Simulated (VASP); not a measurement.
# ScAlSe3 (Pm) in VASP: notebook

The runs below take ScAlSe3 through single point, with PBE.

Program: VASP 6.6.1. These are calculated values, not measurements. Logs are shortened: lines on timing, memory, paths and dates and some standing lists are left out, and cuts for length are marked.

### 1 The cell of the first run

It takes space group Pm (No. 6, monoclinic). Conventional cell: a = 6.654 Å, b = 3.784 Å, c = 7.018 Å, α = 90.00°, β = 118.30°, γ = 90.00°. Within 3.5 Å of Sc (site symmetry m) lie 5 Se at 2.66 to 2.73 Å and 2 Al at 3.16 Å. Al (site symmetry m) has 4 Se at 2.40 to 2.41 Å and 2 Sc at 3.16 Å within 3.2 Å. Se (site symmetry m) has 1 Al at 2.40 Å and 2 Sc at 2.73 Å within 3.2 Å. Within 3.2 Å of Se (site symmetry m) lie 1 Al at 2.41 Å and 2 Sc at 2.72 Å. Se (site symmetry m) has 2 Al at 2.41 Å and 1 Sc at 2.66 Å within 3.2 Å.

### 2 Single point, PBE (atoms displaced along a vibrational mode)

The input, INCAR:

```
ALGO = Normal
EDIFF = 1E-6
ENCUT = 520
GGA = PE
ISIF = 2
ISMEAR = 0
LASPH = True
LCHARG = False
LREAL = False
LWAVE = False
NBANDS = 24
NELM = 60
PREC = Accurate
SIGMA = 0.02
```

The input, KPOINTS:

```
k-points
0
Gamma
  6 4 4
```

The input, POSCAR:

```
ScAlSe3
1.0
    3.7842782188      0.0000000000      0.0000000000
    0.0000000000      6.1792020041      3.3268936736
    0.0000000000     -6.1792020041      3.3268936736
Sc Al Se
1 1 3
Direct
    0.0000000000      0.0674699962      0.0497670867
    0.5000000000      0.4399967290      0.4383508558
    0.5000000000      0.3502132384      0.0550246884
    0.5000000000      0.0450640859      0.3152894230
    0.0000000000      0.6441852438      0.6797885466
```

Potentials or basis: VASP PAW PBE potentials, release 64 (Sc_sv, Al, Se).

Started as:

```sh
$ cat potpaw_PBE.64/Sc_sv/POTCAR potpaw_PBE.64/Al/POTCAR potpaw_PBE.64/Se/POTCAR > POTCAR
$ mpirun -np 1 vasp_std > vasp.out
```

OUTCAR:

```text
EDIFF = 1E-6
   ENCUT = 520
   GGA = PE
   ISIF = 2
   ISMEAR = 0
   LASPH = True
   LREAL = False
   NELM = 60
   PREC = Accurate

 ion  position               nearest neighbor table
   1  0.000  0.067  0.050-   5 2.66   4 2.72   4 2.72   3 2.73   3 2.73   2 3.16   2 3.16
   2  0.500  0.440  0.438-   3 2.40   4 2.41   5 2.41   5 2.41   1 3.16   1 3.16
   3  0.500  0.350  0.055-   2 2.40   1 2.73   1 2.73
   4  0.500  0.045  0.315-   2 2.41   1 2.72   1 2.72
   5  0.000  0.644  0.680-   2 2.41   2 2.41   1 2.66

  LATTYP: Found a base centered orthorhombic cell.
 ALAT       =     6.6537873472
 B/A-ratio  =     1.8573488095
 C/A-ratio  =     0.5687404814

  Lattice vectors:

 A1 = (   0.0000000000,   6.1792020041,   3.3268936736)
 A2 = (   0.0000000000,  -6.1792020041,   3.3268936736)
 A3 = (   3.7842782188,   0.0000000000,   0.0000000000)

Analysis of symmetry for initial positions (statically):
=====================================================================
 Subroutine PRICEL returns:
 Original cell was already a primitive cell.

 Routine SETGRP: Setting up the symmetry group for a
 base centered orthorhombic supercell.

 Subroutine GETGRP returns: Found  2 space group operations
 (whereof  2 operations were pure point group operations)
 out of a pool of  8 trial point group operations.

The static configuration has the point symmetry C_1h.

Analysis of symmetry for dynamics (positions and initial velocities):
=====================================================================
 Subroutine PRICEL returns:
 Original cell was already a primitive cell.

 Routine SETGRP: Setting up the symmetry group for a
 base centered orthorhombic supercell.

 Subroutine GETGRP returns: Found  2 space group operations
 (whereof  2 operations were pure point group operations)
 out of a pool of  8 trial point group operations.

The dynamic configuration has the point symmetry C_1h.

 Subroutine INISYM returns: Found  2 space group operations
 (whereof  2 operations are pure point group operations),
 and found     1 'primitive' translations

----------------------------------------------------------------------------------------

                                     Primitive cell

  volume of cell :     155.5910

  direct lattice vectors                    reciprocal lattice vectors
     3.784278219  0.000000000  0.000000000     0.264251184  0.000000000  0.000000000
     0.000000000  6.179202004  3.326893674     0.000000000  0.080916597  0.150290346
     0.000000000 -6.179202004  3.326893674     0.000000000 -0.080916597  0.150290346

  length of vectors
     3.784278219  7.017888495  7.017888495     0.264251184  0.170688851  0.170688851

  position of ions in fractional coordinates (direct lattice)
     0.000000000  0.067469996  0.049767087
     0.500000000  0.439996729  0.438350856
     0.500000000  0.350213238  0.055024688
     0.500000000  0.045064086  0.315289423
     0.000000000  0.644185244  0.679788547

  ion indices of the primitive-cell ions
   primitive index   ion index
                 1           1
                 2           2
                 3           3
                 4           4
                 5           5

----------------------------------------------------------------------------------------

 KPOINTS: k-points

Automatic generation of k-mesh.
 Grid dimensions read from file:
 generate k-points for:    6    4    4

 Generating k-lattice:

  Cartesian coordinates                     Fractional coordinates (reciprocal lattice)
     0.044041864  0.000000000  0.000000000     0.166666667  0.000000000  0.000000000
     0.000000000  0.020229149  0.037572586     0.000000000  0.250000000  0.000000000
     0.000000000 -0.020229149  0.037572586     0.000000000  0.000000000  0.250000000

  Length of vectors
     0.044041864  0.042672213  0.042672213

  Shift w.r.t. Gamma in fractional coordinates (k-lattice)
     0.000000000  0.000000000  0.000000000

 Subroutine IBZKPT returns following result:
 ===========================================

 Found     40 irreducible k-points:

 Following reciprocal coordinates:
            Coordinates               Weight
  0.000000  0.000000  0.000000      1.000000
  0.166667  0.000000  0.000000      2.000000
  0.333333  0.000000  0.000000      2.000000
  0.500000  0.000000  0.000000      1.000000
  0.000000  0.250000  0.000000      2.000000
  0.000000  0.000000  0.250000      2.000000
[... 16 lines left out ...]
  0.333333  0.250000  0.250000      4.000000
  0.500000  0.250000  0.250000      2.000000
 [... further k-points ...]
   k-points           NKPTS =     40   k-points in BZ     NKDIM =     40   number of bands    NBANDS=     24
   number of dos      NEDOS =    301   number of ions     NIONS =      5
   total plane-waves  NPLWV =  81648
   dimension x,y,z NGX =    28 NGY =   54 NGZ =   54
   dimension x,y,z NGXF=    56 NGYF=  108 NGZF=  108
   ions per type =               1   1   3
   NGX,Y,Z   is equivalent  to a cutoff of  12.30, 12.79, 12.79 a.u.
   NGXF,Y,Z  is equivalent  to a cutoff of  24.60, 25.58, 25.58 a.u.
 SYSTEM =  unknown system
   PREC   = accura    normal or accurate (medium, high low for compatibility)
   ISTART =      0    job   : 0-new  1-cont  2-samecut
   ICHARG =      2    charge: 1-file 2-atom 10-const
   ISPIN  =      1    spin polarized calculation?
   LNONCOLLINEAR =      F non collinear calculations
   LSORBIT =      F    spin-orbit coupling
   LASPH  =      T    aspherical Exc in radial PAW
   ENCUT  =  520.0 eV  38.22 Ry    6.18 a.u.   7.04 13.05 13.05*2*pi/ulx,y,z
   NELM   =     60;   NELMIN=  2; NELMDL= -5     # of ELM steps
   EDIFF  = 0.1E-05   stopping-criterion for ELM
   LREAL  =      F    real-space projection
   EDIFFG = 0.1E-04   stopping-criterion for IOM
   NSW    =      0    number of steps for IOM
   IBRION =     -1    ionic relax: 0-MD 1-quasi-New 2-CG
   NFREE  =      0    steps in history (QN), initial steepest desc. (CG)
   ISIF   =      2    stress and relaxation
   ISYM   =      2    0-nonsym 1-usesym 2-fastsym
   POTIM  = 0.5000    time-step for ionic-motion
   TEBEG  =    0.0;   TEEND  =   0.0 temperature during run
   PSTRESS=    0.0 pullay stress
   NELECT =      32.0000    total number of electrons
   NUPDOWN=      -1.0000    fix difference up-down
   EMIN   =  10.00;   EMAX   =-10.00  energy-range for DOS
   EFERMI =   0.00;   METHOD = LEGACY
   ISMEAR =     0;   SIGMA  =   0.02  broadening in eV -4-tet -1-fermi 0-gaus
   EFERMI_NEDOS =   21; number of points for ismear=-14 and -15
   IALGO  =     38    algorithm
   IMIX   =      4    mixing-type and parameters
     AMIX     =   0.40;   BMIX     =  1.00
     AMIX_MAG =   1.60;   BMIX_MAG =  1.00
  volume/ion in A,a.u.               =      31.12       210.00
  Fermi-wavevector in a.u.,A,eV,Ry     =   0.966340  1.826118 12.705302  0.933813
  Thomas-Fermi vector in A             =   2.096133
   LORBIT       =      0    0 simple, 1 ext, 2 COOP (PROOUT), +10 PAW based schemes
   GGA     = PE    functional components
   LHFCALC =     F    Hartree Fock is set to
   AEXX    =    0.0000 exact exchange contribution
   IVDW    =     0    specifies the selected vdW correction
   LEPSILON=     F    determine dielectric tensor
   LRPA    =     F    only Hartree local field effects (RPA)
 non-spin polarized calculation
 Gauss-broadening in eV      SIGMA  =   0.02
  energy-cutoff  :      520.00
  volume of cell :      155.59
 maximum number of plane-waves:      4212
   NGX = 15   NGY = 27   NGZ = 27

 number of electron      32.0000002 magnetization

 Free energy of the ion-electron system (eV)
  ---------------------------------------------------
  ext. energy  EPLUGINS =         0.00000000
  ---------------------------------------------------
  free energy    TOTEN  =       -26.17076820 eV

  energy without entropy =      -26.17076820  energy(sigma->0) =      -26.17076820

 E-fermi :   0.9500     XC(G=0):  -7.8346

 val. band max:        0.7637026213   @ k =   0.0000   0.0000   0.0000
 cond. band min:       2.2820353728   @ k =   0.5000   0.0000   0.0000
 fundamental gap:      1.5183327514
 Fermi energy:         0.9500381595

 k-point     1 :       0.0000    0.0000    0.0000
  band No.  band energies     occupation
      1     -48.4941      2.00000
      2     -27.2382      2.00000
      3     -27.0521      2.00000
      4     -27.0254      2.00000
      5     -11.8847      2.00000
      6     -10.9824      2.00000
[... 16 lines left out ...]
     23       5.5694      0.00000
     24       7.3172      0.00000

 k-point     2 :       0.1667    0.0000    0.0000
  band No.  band energies     occupation
      1     -48.4933      2.00000
      2     -27.2365      2.00000
      3     -27.0496      2.00000
      4     -27.0402      2.00000
      5     -11.7419      2.00000
      6     -10.9179      2.00000
[... 16 lines left out ...]
     23       6.4500      0.00000
     24       6.9626      0.00000

 k-point     3 :       0.3333    0.0000    0.0000
  band No.  band energies     occupation
      1     -48.4918      2.00000
      2     -27.2333      2.00000
      3     -27.0696      2.00000
      4     -27.0445      2.00000
      5     -11.3964      2.00000
      6     -10.8160      2.00000
[... 16 lines left out ...]
     23       6.0899      0.00000
     24       6.7046      0.00000

 k-point     4 :       0.5000    0.0000    0.0000
  band No.  band energies     occupation
      1     -48.4910      2.00000
      2     -27.2316      2.00000
      3     -27.0843      2.00000
      4     -27.0419      2.00000
      5     -11.1546      2.00000
      6     -10.8146      2.00000
[... 16 lines left out ...]
     23       5.7510      0.00000
     24       6.1687      0.00000

 k-point     5 :       0.0000    0.2500    0.0000
  band No.  band energies     occupation
      1     -48.4941      2.00000
      2     -27.2382      2.00000
      3     -27.0522      2.00000
      4     -27.0254      2.00000
      5     -11.8213      2.00000
      6     -11.0372      2.00000
[... 16 lines left out ...]
     23       5.5969      0.00000
     24       6.5069      0.00000

 k-point     6 :       0.0000    0.0000    0.2500
  band No.  band energies     occupation
      1     -48.4941      2.00000
      2     -27.2382      2.00000
      3     -27.0521      2.00000
      4     -27.0254      2.00000
      5     -11.8188      2.00000
      6     -11.0489      2.00000
[... 16 lines left out ...]
     23       5.6547      0.00000
     24       6.4853      0.00000
[... 379 lines left out ...]
 k-point    21 :       0.0000    0.2500    0.2500
  band No.  band energies     occupation
      1     -48.4941      2.00000
      2     -27.2383      2.00000
      3     -27.0522      2.00000
      4     -27.0254      2.00000
      5     -11.7420      2.00000
      6     -11.1166      2.00000
[... 16 lines left out ...]
     23       5.6064      0.00000
     24       6.1717      0.00000

 k-point    22 :       0.1667    0.2500    0.2500
  band No.  band energies     occupation
      1     -48.4933      2.00000
      2     -27.2367      2.00000
      3     -27.0496      2.00000
      4     -27.0402      2.00000
      5     -11.6141      2.00000
      6     -11.0278      2.00000
[... 16 lines left out ...]
     23       6.0160      0.00000
     24       6.1743      0.00000

 k-point    23 :       0.3333    0.2500    0.2500
  band No.  band energies     occupation
      1     -48.4918      2.00000
      2     -27.2334      2.00000
      3     -27.0696      2.00000
      4     -27.0445      2.00000
      5     -11.3169      2.00000
      6     -10.8532      2.00000
[... 16 lines left out ...]
     23       5.7041      0.00000
     24       6.2680      0.00000

 k-point    24 :       0.5000    0.2500    0.2500
  band No.  band energies     occupation
      1     -48.4910      2.00000
      2     -27.2317      2.00000
      3     -27.0843      2.00000
      4     -27.0419      2.00000
      5     -11.1336      2.00000
      6     -10.7771      2.00000
[... 16 lines left out ...]
     23       5.6671      0.00000
     24       5.9584      0.00000

 [... further k-points ...]

------------------------ aborting loop because EDIFF is reached ----------------------------------------

  FORCE on cell =-STRESS in cart. coord.  units (eV):
  Direction    XX          YY          ZZ          XY          YZ          ZX
  --------------------------------------------------------------------------------------
  -------------------------------------------------------------------------------------
  Total       -0.1365579      0.0333152     -0.3198449      0.0000000      0.0982021      0.0000000
  in kB       -1.4061872      0.3430589     -3.2935610      0.0000000      1.0112231      0.0000000
  external PRESSURE =      -1.4522298 kB  Pullay stress =       0.0000000 kB

 VOLUME and BASIS-vectors are now :
 -----------------------------------------------------------------------------
  energy-cutoff  :      520.00
  volume of cell :      155.59
      direct lattice vectors                 reciprocal lattice vectors
     3.784278219  0.000000000  0.000000000     0.264251184  0.000000000  0.000000000
     0.000000000  6.179202004  3.326893674     0.000000000  0.080916597  0.150290346
     0.000000000 -6.179202004  3.326893674     0.000000000 -0.080916597  0.150290346

 POSITION                                       TOTAL-FORCE (eV/Angst)
 -----------------------------------------------------------------------------------
      0.00000      0.10939      0.39004         0.000000     -0.012909     -0.069252
      1.89214      0.01017      2.92217         0.000000     -0.022222      0.093682
      1.89214      1.82403      1.34818         0.000000      0.017350      0.014617
      1.89214     -1.66978      1.19886         0.000000      0.004908     -0.006554
      0.00000     -0.22000      4.40472         0.000000      0.012872     -0.032494
 -----------------------------------------------------------------------------------
    total drift:                               -0.000000      0.000103      0.000126

  FREE ENERGIE OF THE ION-ELECTRON SYSTEM (eV)
  ---------------------------------------------------
  free  energy   TOTEN  =       -26.1707681996 eV

  energy  without entropy=      -26.1707681996  energy(sigma->0) =      -26.17076820
```

Wall time 80 s (1 thread of Intel Xeon 6975P-C (Granite Rapids), shared host); peak memory 0.36 GiB.

Results:

- Free energy: -26.1708 eV
- Pressure: -0.1 GPa
- Largest force: 0.096 eV/Å
- Band gap on the k mesh: 1.52 eV (least direct gap 1.89 eV)

Forces on the atoms (eV/Å):
```
Sc   0.000 -0.013 -0.069
Al   0.000 -0.022  0.094
Se   0.000  0.017  0.015
Se   0.000  0.005 -0.007
Se   0.000  0.013 -0.032
```

Levels at points of the mesh, in eV from the valence-band top:
| k point | band 13 | band 14 | band 15 | band 16 | band 17 | band 18 | band 19 | band 20 |
| --- | --- | --- | --- | --- | --- | --- | --- | --- |
| (0.00, 0.00, 0.00) | -1.25 | -0.51 | -0.38 | 0.00 | 2.02 | 2.73 | 2.81 | 2.90 |
| (0.50, 0.00, 0.00) | -1.63 | -1.29 | -0.87 | -0.44 | 1.52 | 2.52 | 2.83 | 3.31 |
| (0.00, 0.50, 0.00) | -0.53 | -0.52 | -0.23 | -0.22 | 2.23 | 2.48 | 2.96 | 3.07 |
| (0.00, 0.00, 0.50) | -0.68 | -0.53 | -0.24 | -0.04 | 2.18 | 2.49 | 2.92 | 3.07 |
| (0.50, 0.50, 0.00) | -1.46 | -1.05 | -0.89 | -0.53 | 1.64 | 2.26 | 3.00 | 3.39 |
| (0.50, 0.00, 0.50) | -1.56 | -1.01 | -0.81 | -0.43 | 1.65 | 2.31 | 2.86 | 3.38 |
| (0.00, 0.50, 0.50) | -1.39 | -0.56 | -0.35 | -0.21 | 1.83 | 2.64 | 2.76 | 3.03 |
| (0.50, 0.50, 0.50) | -1.44 | -1.27 | -0.76 | -0.68 | 1.53 | 2.43 | 2.83 | 3.30 |

Caveat: the cell differs from its parent crystal (atoms displaced along a vibrational mode). A k mesh can miss the band edges.

### 3 Single point, PBE

The input, INCAR:

```
SYSTEM = ScAlSe3
ALGO     = Normal         ! electronic algorithm
EDIFF    = 1E-6           ! SCF threshold, eV
ENCUT    = 520            ! plane-wave cutoff, eV
GGA      = PE             ! functional
ISIF     = 2              ! what is computed and relaxed
ISMEAR   = 0              ! smearing method
LASPH    = .TRUE.         ! aspherical terms in the spheres
LCHARG   = .TRUE.         ! write CHGCAR
LELF     = .TRUE.         ! ELF
LREAL    = .FALSE.        ! projectors in reciprocal space
LVHAR    = .TRUE.       
LWAVE    = .FALSE.        ! write WAVECAR
NBANDS   = 24             ! bands
NELM     = 80             ! most SCF steps
PREC     = Accurate       ! precision mode
SIGMA    = 0.01           ! smearing width, eV
```

The input, KPOINTS:

```
k-points
0
G
  4 6 4
  0 0 0
```

The input, POSCAR:

```
ScAlSe3
1.0
    6.6019330959      0.0000000000      0.0000000000
    0.0000000000      3.7809536132      0.0000000000
   -3.0400198795      0.0000000000      6.2361821877
Sc Al Se
1 1 3
Direct
    0.9310395393      0.0000000000      0.9755230372
    0.5598836923      0.5000000000      0.0009824385
    0.6542545268      0.5000000000      0.7039371955
    0.9481438479      0.5000000000      0.2630774916
    0.3597491005      0.0000000000      0.0477711444
```

Potentials or basis: VASP PAW PBE potentials, release 64 (Sc_sv, Al, Se).

Started as:

```sh
$ cat potpaw_PBE.64/Sc_sv/POTCAR potpaw_PBE.64/Al/POTCAR potpaw_PBE.64/Se/POTCAR > POTCAR
$ mpirun -np 1 vasp_std > vasp.out
```

It took 79 s on 1 thread of Intel Xeon 6975P-C (Granite Rapids), shared host; peak memory 0.35 GiB.

It converged, with:

```yaml
Free_energy: -26.1740 eV
Pressure: 0.1 GPa
Largest_force: 0.032 eV/Å
Band_gap_on_the_k_mesh: 1.61 eV (least direct gap 1.96 eV)
```

Forces on the atoms (eV/Å):
```
Sc   0.005  0.000 -0.004
Al  -0.007  0.000 -0.001
Se  -0.005  0.000 -0.030
Se  -0.001  0.000  0.032
Se   0.007  0.000  0.003
```

Levels at points of the mesh, in eV from the valence-band top:
| k point | band 13 | band 14 | band 15 | band 16 | band 17 | band 18 | band 19 | band 20 |
| --- | --- | --- | --- | --- | --- | --- | --- | --- |
| (0.00, 0.00, 0.00) | -1.22 | -0.49 | -0.36 | 0.00 | 2.03 | 2.76 | 2.80 | 2.90 |
| (0.50, 0.00, 0.00) | -0.53 | -0.52 | -0.25 | -0.21 | 2.24 | 2.49 | 3.01 | 3.09 |
| (0.00, 0.50, 0.00) | -1.62 | -1.29 | -0.93 | -0.43 | 1.61 | 2.53 | 2.85 | 3.34 |
| (0.50, 0.50, 0.00) | -1.48 | -1.01 | -0.96 | -0.50 | 1.67 | 2.18 | 3.06 | 3.44 |
| (0.00, 0.00, 0.50) | -1.31 | -0.54 | -0.34 | -0.21 | 1.86 | 2.64 | 2.76 | 3.05 |
| (0.50, 0.00, 0.50) | -0.74 | -0.53 | -0.23 | -0.03 | 2.19 | 2.52 | 2.96 | 3.10 |
| (0.00, 0.50, 0.50) | -1.43 | -1.28 | -0.80 | -0.67 | 1.61 | 2.45 | 2.84 | 3.33 |
| (0.50, 0.50, 0.50) | -1.54 | -1.01 | -0.86 | -0.45 | 1.68 | 2.23 | 2.89 | 3.42 |

A k mesh can miss the band edges.
